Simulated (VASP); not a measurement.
The cell holds one AlN (wurtzite) (1 0 -1 0) slab, with vacuum along c, ions free to move until forces fall under 0.03 eV/Å, no reconstruction beyond this cell, dipole correction on. Ionisation potential and electron affinity count from the cell's own band edges, surface states included.

Given:

```
AlN
1.0
    5.01179     0.00000     0.00000
    0.00000     3.13023     0.00000
    0.00000     0.00000    25.94098
Al N
8 8
Direct
  0.02537   0.00000   0.66380
  0.49284   0.50000   0.64274
  0.00109   0.50000   0.56792
  0.49739   0.00000   0.53577
  0.99739   0.00000   0.46423
  0.50109   0.50000   0.43208
  0.99284   0.50000   0.35726
  0.52537   0.00000   0.33620
  0.37648   0.00000   0.67255
  0.87444   0.50000   0.63958
  0.38051   0.50000   0.56961
  0.87988   0.00000   0.53472
  0.37988   0.00000   0.46528
  0.88051   0.50000   0.43039
  0.37444   0.50000   0.36042
  0.87648   0.00000   0.32745
```

These are PBE GGA, VASP's PBE PAW potentials (set 64) (plane waves; VASP) values and carry that method's errors. Settings: 450 eV cut-off, 4×6×1 Γ-centred mesh, Gaussian smearing of 0.050 eV, potentials Al N.

Slab and bulk use different k-meshes, so the surface energy is good to a few per cent at best.

Task: Predict its surface energy, ionisation potential, electron affinity.

Result: 
```json
{
 "surface_energy": "2.14 J/m²",
 "ionisation_potential": "5.66 eV",
 "electron_affinity": "3.02 eV"
}
```

The cell is a thin slab with vacuum, built from AlN (wurtzite): (100) face.
